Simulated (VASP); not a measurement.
# Ga2SnSe (P3m1) in VASP: single point with r2SCAN

Aim: the single point of Ga2SnSe with r2SCAN.

Everything below comes from runs of VASP 6.6.1. Logs are shortened: lines on timing, memory, paths and dates and some standing lists are left out, and cuts for length are marked.

## 1. The structure

The structure is trigonal, space group P3m1 (No. 156). The conventional cell has a = 4.399 Å, b = 4.399 Å, c = 6.937 Å, α = 90.00°, β = 90.00°, γ = 120.00°. Ga (site symmetry 3m) is surrounded by 1 Sn at 2.70 Å and 3 Se at 2.72 Å. Ga (site symmetry 3m) has 1 Se at 2.61 Å and 3 Sn at 2.62 Å as nearest neighbours. Sn (site symmetry 3m) is surrounded by 4 Ga at 2.62 to 2.70 Å. Se (site symmetry 3m) is surrounded by 4 Ga at 2.61 to 2.72 Å.

The cell was built by a generator and needn't be a form met in nature.

## 2. Single point, r2SCAN

INCAR

```
PREC = Accurate
ENCUT = 520
EDIFF = 1E-6
ISMEAR = 0
SIGMA = 0.1
LREAL = F
LASPH = T
NELM = 150
ALGO = Normal
ISIF = 2
LWAVE = F
LCHARG = F
METAGGA = R2SCAN
LMIXTAU = T
NBANDS = 31
KPAR = 4
```

KPOINTS

```
regular mesh
0
Gamma
  10 10 6
```

POSCAR

```
Ga2SnSe
1.0
    4.3990070000      0.0000000000      0.0000000000
   -2.1995030000      3.8096520000      0.0000000000
    0.0000000000      0.0000000000      6.9368000000
Ga Sn Se
2 1 1
Direct
    0.0000000000      0.0000000000      0.0052730000
    0.3333330000      0.6666670000      0.4868860000
    0.0000000000      0.0000000000      0.3940250000
    0.3333330000      0.6666670000      0.8637800000
```

Potentials or basis: VASP PAW PBE potentials, release 64 (Ga_d, Sn_d, Se).

Run with:

```
> cat potpaw_PBE.64/Ga_d/POTCAR potpaw_PBE.64/Sn_d/POTCAR potpaw_PBE.64/Se/POTCAR > POTCAR
> mpirun -np 4 vasp_std > vasp.out
```

OUTCAR:

```text
PREC = Accurate
   ENCUT = 520
   EDIFF = 1E-6
   ISMEAR = 0
   LREAL = F
   LASPH = T
   NELM = 150
   ISIF = 2
   METAGGA = R2SCAN

 ion  position               nearest neighbor table
   1  0.000  0.000  0.005-   3 2.70   4 2.72   4 2.72   4 2.72
   2  0.333  0.667  0.487-   4 2.61   3 2.62   3 2.62   3 2.62
   3  0.000  0.000  0.394-   2 2.62   2 2.62   2 2.62   1 2.70
   4  0.333  0.667  0.864-   2 2.61   1 2.72   1 2.72   1 2.72

  LATTYP: Found a hexagonal cell.
 ALAT       =     4.3990070000
 C/A-ratio  =     1.5769013325

  Lattice vectors:

 A1 = (   4.3990070000,   0.0000000000,   0.0000000000)
 A2 = (  -2.1995030000,   3.8096520000,   0.0000000000)
 A3 = (   0.0000000000,   0.0000000000,   6.9368000000)

Analysis of symmetry for initial positions (statically):
=====================================================================
 Subroutine PRICEL returns:
 Original cell was already a primitive cell.

 Routine SETGRP: Setting up the symmetry group for a
 hexagonal supercell.

 Subroutine GETGRP returns: Found  6 space group operations
 (whereof  6 operations were pure point group operations)
 out of a pool of 24 trial point group operations.

The static configuration has the point symmetry C_3v.

Analysis of symmetry for dynamics (positions and initial velocities):
=====================================================================
 Subroutine PRICEL returns:
 Original cell was already a primitive cell.

 Routine SETGRP: Setting up the symmetry group for a
 hexagonal supercell.

 Subroutine GETGRP returns: Found  6 space group operations
 (whereof  6 operations were pure point group operations)
 out of a pool of 24 trial point group operations.

The dynamic configuration has the point symmetry C_3v.

 Subroutine INISYM returns: Found  6 space group operations
 (whereof  6 operations are pure point group operations),
 and found     1 'primitive' translations

----------------------------------------------------------------------------------------

                                     Primitive cell

  volume of cell :     116.2517

  direct lattice vectors                    reciprocal lattice vectors
     4.399007000  0.000000000  0.000000000     0.227324030  0.131245554  0.000000000
    -2.199503000  3.809652000  0.000000000     0.000000000  0.262491167  0.000000000
     0.000000000  0.000000000  6.936800000     0.000000000  0.000000000  0.144158690

  length of vectors
     4.399007000  4.399006912  6.936800000     0.262491162  0.262491167  0.144158690

  position of ions in fractional coordinates (direct lattice)
     0.000000000  0.000000000  0.005273000
     0.333333000  0.666667000  0.486886000
     0.000000000  0.000000000  0.394025000
     0.333333000  0.666667000  0.863780000

  ion indices of the primitive-cell ions
   primitive index   ion index
                 1           1
                 2           2
                 3           3
                 4           4

----------------------------------------------------------------------------------------

 KPOINTS: regular mesh

Automatic generation of k-mesh.
 Grid dimensions read from file:
 generate k-points for:   10   10    6

 Generating k-lattice:

  Cartesian coordinates                     Fractional coordinates (reciprocal lattice)
     0.022732403  0.013124555  0.000000000     0.100000000  0.000000000  0.000000000
     0.000000000  0.026249117  0.000000000     0.000000000  0.100000000  0.000000000
     0.000000000  0.000000000  0.024026448     0.000000000  0.000000000  0.166666667

  Length of vectors
     0.026249116  0.026249117  0.024026448

  Shift w.r.t. Gamma in fractional coordinates (k-lattice)
     0.000000000  0.000000000  0.000000000

 Subroutine IBZKPT returns following result:
 ===========================================

 Found     72 irreducible k-points:

 Following reciprocal coordinates:
            Coordinates               Weight
  0.000000  0.000000  0.000000      1.000000
  0.100000  0.000000  0.000000      6.000000
  0.200000  0.000000  0.000000      6.000000
  0.300000  0.000000  0.000000      6.000000
  0.400000  0.000000  0.000000      6.000000
  0.500000  0.000000  0.000000      3.000000
[... 16 lines left out ...]
  0.000000  0.400000  0.166667      6.000000
  0.500000  0.000000  0.166667      6.000000
 [... further k-points ...]
   k-points           NKPTS =     72   k-points in BZ     NKDIM =     72   number of bands    NBANDS=     31
   number of dos      NEDOS =    301   number of ions     NIONS =      4
   total plane-waves  NPLWV =  69984
   dimension x,y,z NGX =    36 NGY =   36 NGZ =   54
   dimension x,y,z NGXF=    72 NGYF=   72 NGZF=  108
   ions per type =               2   1   1
   NGX,Y,Z   is equivalent  to a cutoff of  13.61, 13.61, 12.94 a.u.
   NGXF,Y,Z  is equivalent  to a cutoff of  27.21, 27.21, 25.88 a.u.
 SYSTEM =  unknown system
   PREC   = accura    normal or accurate (medium, high low for compatibility)
   ISTART =      0    job   : 0-new  1-cont  2-samecut
   ICHARG =      2    charge: 1-file 2-atom 10-const
   ISPIN  =      1    spin polarized calculation?
   LNONCOLLINEAR =      F non collinear calculations
   LSORBIT =      F    spin-orbit coupling
   LASPH  =      T    aspherical Exc in radial PAW
   ENCUT  =  520.0 eV  38.22 Ry    6.18 a.u.   8.18  8.18 12.90*2*pi/ulx,y,z
   NELM   =    150;   NELMIN=  2; NELMDL= -5     # of ELM steps
   EDIFF  = 0.1E-05   stopping-criterion for ELM
   LREAL  =      F    real-space projection
   EDIFFG = 0.1E-04   stopping-criterion for IOM
   NSW    =      0    number of steps for IOM
   IBRION =     -1    ionic relax: 0-MD 1-quasi-New 2-CG
   NFREE  =      0    steps in history (QN), initial steepest desc. (CG)
   ISIF   =      2    stress and relaxation
   ISYM   =      2    0-nonsym 1-usesym 2-fastsym
   POTIM  = 0.5000    time-step for ionic-motion
   TEBEG  =    0.0;   TEEND  =   0.0 temperature during run
   PSTRESS=    0.0 pullay stress
   NELECT =      46.0000    total number of electrons
   NUPDOWN=      -1.0000    fix difference up-down
   EMIN   =  10.00;   EMAX   =-10.00  energy-range for DOS
   EFERMI =   0.00;   METHOD = LEGACY
   ISMEAR =     0;   SIGMA  =   0.10  broadening in eV -4-tet -1-fermi 0-gaus
   EFERMI_NEDOS =   21; number of points for ismear=-14 and -15
   IALGO  =     38    algorithm
   IMIX   =      4    mixing-type and parameters
     AMIX     =   0.40;   BMIX     =  1.00
     AMIX_MAG =   1.60;   BMIX_MAG =  1.00
  volume/ion in A,a.u.               =      29.06       196.13
  Fermi-wavevector in a.u.,A,eV,Ry     =   1.201880  2.271224 19.653823  1.444515
  Thomas-Fermi vector in A             =   2.337677
   LORBIT       =      0    0 simple, 1 ext, 2 COOP (PROOUT), +10 PAW based schemes
   METAGGA = R2SCAN    functional components
   LHFCALC =     F    Hartree Fock is set to
   AEXX    =    0.0000 exact exchange contribution
   IVDW    =     0    specifies the selected vdW correction
   LEPSILON=     F    determine dielectric tensor
   LRPA    =     F    only Hartree local field effects (RPA)
 non-spin polarized calculation
 Gauss-broadening in eV      SIGMA  =   0.10
  energy-cutoff  :      520.00
  volume of cell :      116.25
 maximum number of plane-waves:      3170
 NGX is ok and might be reduce to    36
   NGX = 17   NGY = 17   NGZ = 25

 number of electron      45.9999988 magnetization

 Free energy of the ion-electron system (eV)
  ---------------------------------------------------
  ext. energy  EPLUGINS =         0.00000000
  ---------------------------------------------------
  free energy    TOTEN  =       -62.58605125 eV

  energy without entropy =      -62.58053303  energy(sigma->0) =      -62.58329214

 E-fermi :   3.5355     XC(G=0):  -9.4946

 val. band max:        3.5294732949   @ k =   0.1000   0.0000   0.5000
 cond. band min:       3.5641047940   @ k =   0.1000   0.1000   0.1667
 fundamental gap:      0.0346314991
 Fermi energy:         3.5355356782

 k-point     1 :       0.0000    0.0000    0.0000
  band No.  band energies     occupation
      1     -18.1741      2.00000
      2     -18.1173      2.00000
      3     -18.1173      2.00000
      4     -18.0694      2.00000
      5     -18.0693      2.00000
      6     -12.5910      2.00000
[... 23 lines left out ...]
     30       8.5697      0.00000
     31       9.6642      0.00000

 k-point     2 :       0.1000    0.0000    0.0000
  band No.  band energies     occupation
      1     -18.1734      2.00000
      2     -18.1180      2.00000
      3     -18.1173      2.00000
      4     -18.0696      2.00000
      5     -18.0684      2.00000
      6     -12.6015      2.00000
[... 23 lines left out ...]
     30       8.9528      0.00000
     31      10.0463      0.00000

 k-point     3 :       0.2000    0.0000    0.0000
  band No.  band energies     occupation
      1     -18.1715      2.00000
      2     -18.1198      2.00000
      3     -18.1170      2.00000
      4     -18.0702      2.00000
      5     -18.0657      2.00000
      6     -12.6205      2.00000
[... 23 lines left out ...]
     30       9.4019      0.00000
     31       9.9062      0.00000

 k-point     4 :       0.3000    0.0000    0.0000
  band No.  band energies     occupation
      1     -18.1693      2.00000
      2     -18.1220      2.00000
      3     -18.1168      2.00000
      4     -18.0709      2.00000
      5     -18.0624      2.00000
      6     -12.6393      2.00000
[... 635 lines left out ...]
     30      10.3074      0.00000
     31      11.4218      0.00000

 k-point    23 :       0.0000    0.4000    0.1667
  band No.  band energies     occupation
      1     -18.1675      2.00000
      2     -18.1237      2.00000
      3     -18.1166      2.00000
      4     -18.0715      2.00000
      5     -18.0596      2.00000
      6     -12.6526      2.00000
[... 23 lines left out ...]
     30      10.2838      0.00000
     31      11.6322      0.00000

 k-point    24 :       0.5000    0.0000    0.1667
  band No.  band energies     occupation
      1     -18.1668      2.00000
      2     -18.1243      2.00000
      3     -18.1166      2.00000
      4     -18.0717      2.00000
      5     -18.0586      2.00000
      6     -12.6574      2.00000
[... 23 lines left out ...]
     30      10.7562      0.00000
     31      11.9198      0.00000

 [... further k-points ...]

------------------------ aborting loop because EDIFF is reached ----------------------------------------

  FORCE on cell =-STRESS in cart. coord.  units (eV):
  Direction    XX          YY          ZZ          XY          YZ          ZX
  --------------------------------------------------------------------------------------
  -------------------------------------------------------------------------------------
  Total       -1.4455245     -1.4455246     -1.2703352     -0.0000002     -0.0000000      0.0000000
  in kB      -19.9221818    -19.9221837    -17.5077282     -0.0000026     -0.0000000      0.0000000
  external PRESSURE =     -19.1173646 kB  Pullay stress =       0.0000000 kB

 VOLUME and BASIS-vectors are now :
 -----------------------------------------------------------------------------
  energy-cutoff  :      520.00
  volume of cell :      116.25
      direct lattice vectors                 reciprocal lattice vectors
     4.399007000  0.000000000  0.000000000     0.227324030  0.131245554  0.000000000
    -2.199503000  3.809652000  0.000000000     0.000000000  0.262491167  0.000000000
     0.000000000  0.000000000  6.936800000     0.000000000  0.000000000  0.144158690

 POSITION                                       TOTAL-FORCE (eV/Angst)
 -----------------------------------------------------------------------------------
      0.00000      0.00000      0.03658        -0.000000      0.000000      0.100211
     -0.00000      2.53977      3.37743        -0.000000      0.000000     -0.041346
      0.00000      0.00000      2.73327         0.000000      0.000000     -0.028674
     -0.00000      2.53977      5.99187         0.000000     -0.000000     -0.030191
 -----------------------------------------------------------------------------------
    total drift:                                0.001433     -0.000828      0.009849

  FREE ENERGIE OF THE ION-ELECTRON SYSTEM (eV)
  ---------------------------------------------------
  free  energy   TOTEN  =       -62.5860512465 eV

  energy  without entropy=      -62.5805330305  energy(sigma->0) =      -62.58329214
```

Wall time 9.9 min (4 MPI ranks of Intel Xeon Platinum 8375C at 2.90GHz (Ice Lake), shared host); peak memory 0.45 GiB.

Results:

| Item | Value |
| --- | --- |
| Free energy | -62.5861 eV |
| Pressure | -1.9 GPa |
| Largest force | 0.100 eV/Å |
| Band gap on the k mesh | none (metal or under the smearing width) |

Forces on the atoms (eV/Å):
```
Ga   0.000  0.000  0.100
Ga   0.000  0.000 -0.041
Sn   0.000  0.000 -0.029
Se   0.000  0.000 -0.030
```

Caveat: the PAW data sets were made with another functional, which shifts forces and pressure a little.
